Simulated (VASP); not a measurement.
# Mg5Au3 (R-3m) in VASP: a series of runs

The runs below take Mg5Au3 through single point, relaxation of cell and atoms, with LDA.

Everything below comes from runs of VASP 6.6.1. Logs are shortened: lines on timing, memory, paths and dates and some standing lists are left out, and cuts for length are marked.

**1. The cell of the first run**

Symmetry: R-3m, No. 166, trigonal system. Conventional cell: a = 5.952 Å, b = 5.952 Å, c = 13.809 Å, α = 90.00°, β = 90.00°, γ = 120.00°. Within 3.8 Å of Mg (site symmetry 2/m) lie 8 Mg at 2.87 to 2.98 Å and 4 Au at 2.87 Å. Within 3.8 Å of Mg (site symmetry -3m) lie 6 Mg at 2.87 Å and 6 Au at 2.98 Å. Within 3.8 Å of Mg (site symmetry -3m) lie 6 Au at 2.87 Å and 6 Mg at 2.98 Å. Within 3.8 Å of Au (site symmetry 2/m) lie 8 Mg at 2.87 to 2.98 Å and 4 Au at 2.98 Å.

**2. Single point, LDA**

INCAR reads:

```
PREC = Accurate ; ENCUT = 600
EDIFF = 1E-6 ; ISMEAR = -1
SIGMA = 0.05 ; LREAL = False
LASPH = True ; NELM = 120
ALGO = Normal ; ISIF = 2
LWAVE = False ; LCHARG = False
GGA = CA ; NBANDS = 32
GGA_COMPAT = False
```

KPOINTS reads:

```
regular mesh
0
Gamma
  5 5 5
```

POSCAR reads:

```
Mg5Au3
1.0
    0.0000000000      4.2086966503      4.2086966503
    4.2086966503      0.0000000000      4.2086966503
    4.0605269934      4.0605269934      0.1481696569
Mg Au
5 3
Direct
    0.0000000000      0.0000000000      0.0000000000
    0.0000000000      0.5000000000      0.0000000000
    0.0000000000      0.5000000000      0.5000000000
    0.5000000000      0.0000000000      0.0000000000
    0.5000000000      0.5000000000      0.0000000000
    0.0000000000      0.0000000000      0.5000000000
    0.5000000000      0.0000000000      0.5000000000
    0.5000000000      0.5000000000      0.5000000000
```

Potentials or basis: VASP PAW LDA potentials, release 64 (Mg, Au).

On the command line:

```sh
> cat potpaw_LDA.64/Mg/POTCAR potpaw_LDA.64/Au/POTCAR > POTCAR
> mpirun -np 1 vasp_std > vasp.out
```

OUTCAR:

```text
PREC = Accurate
   ENCUT = 600
   EDIFF = 1E-6
   ISMEAR = -1
   LREAL = False
   LASPH = True
   NELM = 120
   ISIF = 2
   GGA = CA

 ion  position               nearest neighbor table
   1  0.000  0.000  0.000-   6 2.87   3 2.87   6 2.87   7 2.87   3 2.87   7 2.87   2 2.98   2 2.98
                             5 2.98   4 2.98   5 2.98   4 2.98
   2  0.000  0.500  0.000-   3 2.87   3 2.87   6 2.87   8 2.87   6 2.87   8 2.87   1 2.98   4 2.98
                             5 2.98   4 2.98   5 2.98   1 2.98
   3  0.000  0.500  0.500-   2 2.87   1 2.87   2 2.87   5 2.87   1 2.87   5 2.87   8 2.98   6 2.98
                             7 2.98   6 2.98   7 2.98   8 2.98
   4  0.500  0.000  0.000-   7 2.87   6 2.87   7 2.87   8 2.87   8 2.87   6 2.87   2 2.98   5 2.98
                             1 2.98   1 2.98   2 2.98   5 2.98
   5  0.500  0.500  0.000-   8 2.87   3 2.87   7 2.87   8 2.87   7 2.87   3 2.87   1 2.98   4 2.98
                             2 2.98   1 2.98   2 2.98   4 2.98
   6  0.000  0.000  0.500-   1 2.87   1 2.87   2 2.87   4 2.87   2 2.87   4 2.87   7 2.98   3 2.98
                             8 2.98   3 2.98   7 2.98   8 2.98
   7  0.500  0.000  0.500-   4 2.87   1 2.87   4 2.87   5 2.87   5 2.87   1 2.87   3 2.98   8 2.98
                             8 2.98   6 2.98   3 2.98   6 2.98
   8  0.500  0.500  0.500-   5 2.87   2 2.87   4 2.87   5 2.87   4 2.87   2 2.87   7 2.98   6 2.98
                             7 2.98   3 2.98   3 2.98   6 2.98

  LATTYP: Found a trigonal (rhomboedric) cell.
 ALAT       =     5.7443636006
 COS(alpha) =     0.4632013619

  Lattice vectors:

 A1 = (   4.0605269934,  -0.1481696569,  -4.0605269934)
 A2 = (  -0.1481696569,   4.0605269934,  -4.0605269934)
 A3 = (   4.0605269934,   4.0605269934,   0.1481696569)

Analysis of symmetry for initial positions (statically):
=====================================================================
 Subroutine PRICEL returns:
 Original cell was already a primitive cell.

 Routine SETGRP: Setting up the symmetry group for a
 trigonal (rhombohedral) supercell.

 Subroutine GETGRP returns: Found 12 space group operations
 (whereof  4 operations were pure point group operations)
 out of a pool of 12 trial point group operations.

The static configuration has the point symmetry C_2h.
 The point group associated with its full space group is D_3d.

Analysis of symmetry for dynamics (positions and initial velocities):
=====================================================================
 Subroutine PRICEL returns:
 Original cell was already a primitive cell.

 Routine SETGRP: Setting up the symmetry group for a
 trigonal (rhombohedral) supercell.

 Subroutine GETGRP returns: Found 12 space group operations
 (whereof  4 operations were pure point group operations)
 out of a pool of 12 trial point group operations.

The dynamic configuration has the point symmetry C_2h.
 The point group associated with its full space group is D_3d.

 Subroutine INISYM returns: Found 12 space group operations
 (whereof  4 operations are pure point group operations),
 and found     1 'primitive' translations

----------------------------------------------------------------------------------------

                                     Primitive cell

  volume of cell :     141.2247

  direct lattice vectors                    reciprocal lattice vectors
     0.000000000  4.208696650  4.208696650    -0.121009458  0.116593792  0.121009458
     4.208696650  0.000000000  4.208696650     0.116593792 -0.121009458  0.121009458
     4.060526993  4.060526993  0.148169657     0.125425123  0.125425123 -0.125425123

  length of vectors
     5.951995883  5.951995883  5.744363601     0.207076532  0.207076532  0.217242686

  position of ions in fractional coordinates (direct lattice)
     0.000000000  0.000000000  0.000000000
     0.000000000  0.500000000  0.000000000
     1.000000000  0.500000000  0.500000000
     0.500000000  0.000000000  0.000000000
     0.500000000  0.500000000  0.000000000
     1.000000000  1.000000000  0.500000000
     0.500000000  1.000000000  0.500000000
     0.500000000  0.500000000  0.500000000

  ion indices of the primitive-cell ions
   primitive index   ion index
                 1           1
                 2           2
                 3           3
                 4           4
                 5           5
                 6           6
                 7           7
                 8           8

----------------------------------------------------------------------------------------

 KPOINTS: regular mesh

Automatic generation of k-mesh.
 Grid dimensions read from file:
 generate k-points for:    5    5    5

 Generating k-lattice:

  Cartesian coordinates                     Fractional coordinates (reciprocal lattice)
    -0.024201892  0.023318758  0.024201892     0.200000000  0.000000000  0.000000000
     0.023318758 -0.024201892  0.024201892     0.000000000  0.200000000  0.000000000
     0.025085025  0.025085025 -0.025085025     0.000000000  0.000000000  0.200000000

  Length of vectors
     0.041415306  0.041415306  0.043448537

  Shift w.r.t. Gamma in fractional coordinates (k-lattice)
     0.000000000  0.000000000  0.000000000

 Subroutine IBZKPT returns following result:
 ===========================================

 Found     19 irreducible k-points:

 Following reciprocal coordinates:
            Coordinates               Weight
  0.000000  0.000000  0.000000      1.000000
  0.200000  0.000000  0.000000      6.000000
  0.400000  0.000000 -0.000000      6.000000
  0.200000  0.200000 -0.000000      6.000000
  0.400000  0.200000 -0.000000     12.000000
 -0.400000  0.200000 -0.000000     12.000000
[... 11 lines left out ...]
  0.000000  0.000000  0.400000      2.000000
 -0.200000  0.000000  0.400000      6.000000
   k-points           NKPTS =     19   k-points in BZ     NKDIM =     19   number of bands    NBANDS=     32
   number of dos      NEDOS =    301   number of ions     NIONS =      8
   total plane-waves  NPLWV = 110592
   dimension x,y,z NGX =    48 NGY =   48 NGZ =   48
   dimension x,y,z NGXF=    96 NGYF=   96 NGZF=   96
   ions per type =               5   3
   NGX,Y,Z   is equivalent  to a cutoff of  13.41, 13.41, 13.89 a.u.
   NGXF,Y,Z  is equivalent  to a cutoff of  26.81, 26.81, 27.78 a.u.
 SYSTEM =  unknown system
   PREC   = accura    normal or accurate (medium, high low for compatibility)
   ISTART =      0    job   : 0-new  1-cont  2-samecut
   ICHARG =      2    charge: 1-file 2-atom 10-const
   ISPIN  =      1    spin polarized calculation?
   LNONCOLLINEAR =      F non collinear calculations
   LSORBIT =      F    spin-orbit coupling
   LASPH  =      T    aspherical Exc in radial PAW
   ENCUT  =  600.0 eV  44.10 Ry    6.64 a.u.  11.89 11.89 11.47*2*pi/ulx,y,z
   NELM   =    120;   NELMIN=  2; NELMDL= -5     # of ELM steps
   EDIFF  = 0.1E-05   stopping-criterion for ELM
   LREAL  =      F    real-space projection
   EDIFFG = 0.1E-04   stopping-criterion for IOM
   NSW    =      0    number of steps for IOM
   IBRION =     -1    ionic relax: 0-MD 1-quasi-New 2-CG
   NFREE  =      0    steps in history (QN), initial steepest desc. (CG)
   ISIF   =      2    stress and relaxation
   ISYM   =      2    0-nonsym 1-usesym 2-fastsym
   POTIM  = 0.5000    time-step for ionic-motion
   TEBEG  =    0.0;   TEEND  =   0.0 temperature during run
   PSTRESS=    0.0 pullay stress
   NELECT =      43.0000    total number of electrons
   NUPDOWN=      -1.0000    fix difference up-down
   EMIN   =  10.00;   EMAX   =-10.00  energy-range for DOS
   EFERMI =   0.00;   METHOD = LEGACY
   ISMEAR =    -1;   SIGMA  =   0.05  broadening in eV -4-tet -1-fermi 0-gaus
   EFERMI_NEDOS =   21; number of points for ismear=-14 and -15
   IALGO  =     38    algorithm
   IMIX   =      4    mixing-type and parameters
     AMIX     =   0.40;   BMIX     =  1.00
     AMIX_MAG =   1.60;   BMIX_MAG =  1.00
  volume/ion in A,a.u.               =      17.65       119.13
  Fermi-wavevector in a.u.,A,eV,Ry     =   1.101355  2.081260 16.503640  1.212983
  Thomas-Fermi vector in A             =   2.237781
   LORBIT       =      0    0 simple, 1 ext, 2 COOP (PROOUT), +10 PAW based schemes
   GGA     = CA    functional components
   LHFCALC =     F    Hartree Fock is set to
   AEXX    =    0.0000 exact exchange contribution
   IVDW    =     0    specifies the selected vdW correction
   LEPSILON=     F    determine dielectric tensor
   LRPA    =     F    only Hartree local field effects (RPA)
 non-spin polarized calculation
  energy-cutoff  :      600.00
  volume of cell :      141.22
 maximum number of plane-waves:      4740
   NGX = 23   NGY = 23   NGZ = 23

 number of electron      43.0000004 magnetization

 Free energy of the ion-electron system (eV)
  ---------------------------------------------------
  ext. energy  EPLUGINS =         0.00000000
  ---------------------------------------------------
  free energy    TOTEN  =       -25.28043813 eV

  energy without entropy =      -25.26325208  energy(sigma->0) =      -25.27184510

 E-fermi :   5.8213     XC(G=0): -10.7667

 val. band max:        5.6887840080   @ k =  -0.4000   0.4000   0.2000
 cond. band min:       5.8380476774   @ k =  -0.4000   0.0000   0.2000
 fundamental gap:      0.1492636694
 Fermi energy:         5.8212817649

 k-point     1 :       0.0000    0.0000    0.0000
  band No.  band energies     occupation
      1      -3.0204      2.00000
      2      -0.6043      2.00000
      3      -0.2221      2.00000
      4      -0.1310      2.00000
      5      -0.1310      2.00000
      6       0.0833      2.00000
[... 24 lines left out ...]
     31      13.9142      0.00000
     32      13.9142      0.00000

 k-point     2 :       0.2000    0.0000    0.0000
  band No.  band energies     occupation
      1      -2.7343      2.00000
      2      -0.4663      2.00000
      3      -0.1466      2.00000
      4      -0.1189      2.00000
      5       0.0626      2.00000
      6       0.1614      2.00000
[... 587 lines left out ...]
 k-point    19 :      -0.2000    0.0000    0.4000
  band No.  band energies     occupation
      1      -1.6775      2.00000
      2      -0.3542      2.00000
      3      -0.1850      2.00000
      4      -0.1522      2.00000
      5       0.0450      2.00000
      6       0.0459      2.00000
[... 24 lines left out ...]
     31      12.4019      0.00000
     32      12.6365      0.00000

------------------------ aborting loop because EDIFF is reached ----------------------------------------

  FORCE on cell =-STRESS in cart. coord.  units (eV):
  Direction    XX          YY          ZZ          XY          YZ          ZX
  --------------------------------------------------------------------------------------
  -------------------------------------------------------------------------------------
  Total       -0.4773760     -0.4773760     -0.4773760      0.0105292     -0.0105292     -0.0105292
  in kB       -5.4157726     -5.4157726     -5.4157726      0.1194521     -0.1194521     -0.1194521
  external PRESSURE =      -5.4157726 kB  Pullay stress =       0.0000000 kB

 VOLUME and BASIS-vectors are now :
 -----------------------------------------------------------------------------
  energy-cutoff  :      600.00
  volume of cell :      141.22
      direct lattice vectors                 reciprocal lattice vectors
     0.000000000  4.208696650  4.208696650    -0.121009458  0.116593792  0.121009458
     4.208696650  0.000000000  4.208696650     0.116593792 -0.121009458  0.121009458
     4.060526993  4.060526993  0.148169657     0.125425123  0.125425123 -0.125425123

 POSITION                                       TOTAL-FORCE (eV/Angst)
 -----------------------------------------------------------------------------------
      0.00000      0.00000      0.00000         0.000000     -0.000000      0.000000
      2.10435      0.00000      2.10435         0.000000     -0.000000      0.000000
      4.13461      2.03026      2.17843        -0.000000      0.000000      0.000000
      0.00000      2.10435      2.10435         0.000000     -0.000000     -0.000000
      2.10435      2.10435      4.20870         0.000000     -0.000000     -0.000000
      2.03026      2.03026      0.07408         0.000000     -0.000000      0.000000
      2.03026      4.13461      2.17843         0.000000     -0.000000      0.000000
      4.13461      4.13461      4.28278         0.000000     -0.000000     -0.000000
 -----------------------------------------------------------------------------------
    total drift:                               -0.000000     -0.000000      0.000000

  FREE ENERGIE OF THE ION-ELECTRON SYSTEM (eV)
  ---------------------------------------------------
  free  energy   TOTEN  =       -25.2804381299 eV

  energy  without entropy=      -25.2632520786  energy(sigma->0) =      -25.27184510
```

Run time: 63 s. Hardware: 1 thread of Intel Xeon 6975P-C (Granite Rapids), shared host; peak memory 0.3 GiB.

Results:

| Property | Result |
| --- | --- |
| Free energy | -25.2804 eV |
| Pressure | -0.5 GPa |
| Band gap on the k mesh | zero (an odd number of electrons rules out a gap without spin polarisation) |

Caveat: spin-orbit coupling is left out, which moves the levels of the heavy elements.

**3. Relaxation of cell and atoms, LDA**

This run uses another cell than the first one, of 20.68 Å³/atom.

INCAR reads:

```
SYSTEM = Mg5Au3
ALGO = Normal
EDIFF = 1E-7
EDIFFG = -0.03
ENCUT = 600
GGA_COMPAT = .False.
IBRION = 2
ISIF = 3
ISMEAR = -1
LASPH = .True.
LCHARG = .False.
LREAL = .False.
LWAVE = .False.
NELM = 120
NELMIN = 4
NSW = 60
PREC = Accurate
SIGMA = 0.05
```

KPOINTS reads:

```
k-points
0
Gamma
  5 5 5
  0 0 0
```

Edit POSCAR of step 2 so:

```diff
@@ -2,5 +2,5 @@
 1.0
-    0.0000000000      4.2086966503      4.2086966503
-    4.2086966503      0.0000000000      4.2086966503
-    4.0605269934      4.0605269934      0.1481696569
+    0.0000000000      4.3575000000      4.3575000000
+    4.3575000000      0.0000000000      4.3575000000
+    4.3575000000      4.3575000000      0.0000000000
 Mg Au
```

Potentials or basis: VASP PAW LDA potentials, release 64 (Mg, Au).

On the command line:

```sh
> cat potpaw_LDA.64/Mg/POTCAR potpaw_LDA.64/Au/POTCAR > POTCAR
> mpirun -np 1 vasp_std > vasp.out
```

Wall time 4.2 min (1 thread of Intel Xeon 6975P-C (Granite Rapids), shared host); peak memory 0.34 GiB.

It converged, with:

```yaml
Free_energy: -25.2823 eV
Relaxed_volume: 17.49 Å³/atom
Relaxed_cell: a = 5.932 Å, b = 5.932 Å, c = 5.729 Å, α = 58.82°, β = 58.82°, γ = 60.00°
Space_group_after_relaxing_to_0.1_Å: R-3m (No. 166)
Energy_gained_by_relaxing: 121.1 meV/atom
Ionic_steps: 5
Pressure_after_relaxing: 0.2 GPa
Band_gap_on_the_k_mesh: zero (an odd number of electrons rules out a gap without spin polarisation)
```

Step by step:
| step | energy change (eV) | largest force (eV/Å) | pressure (GPa) | volume (Å³) |
| --- | --- | --- | --- | --- |
| 1 | 0.0000 | 0.0000 | -9.40 | 165.48 |
| 2 | -0.9386 | 0.0000 | 1.36 | 138.03 |
| 3 | -0.9435 | 0.0000 | 0.36 | 139.58 |
| 4 | -0.9659 | 0.0000 | 0.24 | 139.83 |
| 5 | -0.9685 | 0.0000 | 0.22 | 139.94 |

Final structure:
```xyz
8
Lattice="0.0000 4.1942 4.1942 4.1942 0.0000 4.1942 4.0497 4.0497 0.1445" Properties=species:S:1:pos:R:3 pbc="T T T"
Mg    0.0000    0.0000    0.0000
Mg    2.0971    0.0000    2.0971
Mg    4.1220    2.0249    2.1694
Mg    0.0000    2.0971    2.0971
Mg    2.0971    2.0971    4.1942
Au    2.0249    2.0249    0.0723
Au    2.0249    4.1220    2.1694
Au    4.1220    4.1220    4.2665
```

Levels at points of the mesh, in eV from the Fermi level:
| k point | band 19 | band 20 | band 21 | band 22 | band 23 | band 24 |
| --- | --- | --- | --- | --- | --- | --- |
| (0.00, 0.00, 0.00) | -1.83 | -1.34 | -0.30 | 0.16 | 0.16 | 0.19 |

Caveat: the volume moved by over 15 % at a fixed basis, so the end points are rough; the highest band is partly filled, so the run has too few bands; spin-orbit coupling is left out, which moves the levels of the heavy elements.

[end of part 1 of 2]

The gap in the log of VASP goes by the Fermi energy; the results here count the filled bands.